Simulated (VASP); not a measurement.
Given:

```
CELL_PARAMETERS angstrom
      4.34160     0.00000     0.00000
      0.00000     2.75542     0.00000
      0.00000     0.00000    24.68474
ATOMIC_POSITIONS crystal
  Os 0.25000 0.50000 0.37111
  Os 0.75000 0.00000 0.33888
  Os 0.25000 0.00000 0.46778
  Os 0.75000 0.50000 0.43555
  Os 0.25000 0.50000 0.56445
  Os 0.75000 0.00000 0.53222
  Os 0.25000 0.00000 0.66112
  Os 0.75000 0.50000 0.62889
```

Level of theory: PBE GGA, VASP's PBE PAW potentials (set 64) (plane waves; VASP). Run with PREC = Normal, EDIFF = 1E-5, 400 eV cut-off, 7×10×1 Γ-centred mesh, first-order Methfessel-Paxton smearing of 0.10 eV, potentials Os.

**Question.** The ions are relaxed. Which structure does the run end with?

**Answer.** 
```
CELL_PARAMETERS angstrom
      4.34160     0.00000     0.00000
      0.00000     2.75542     0.00000
      0.00000     0.00000    24.68474
ATOMIC_POSITIONS crystal
  Os 0.25000 0.50000 0.37031
  Os 0.75000 0.00000 0.34406
  Os 0.25000 0.00000 0.46634
  Os 0.75000 0.50000 0.43498
  Os 0.25000 0.50000 0.56502
  Os 0.75000 0.00000 0.53366
  Os 0.25000 0.00000 0.65594
  Os 0.75000 0.50000 0.62969
```

**Question.** How much energy does the relaxation gain?

**Answer.** The energy (σ→0) changes by -29.8 meV/atom, in 7 ionic steps.

The cell is a thin slab with vacuum, built from Os (hcp): (100) face.
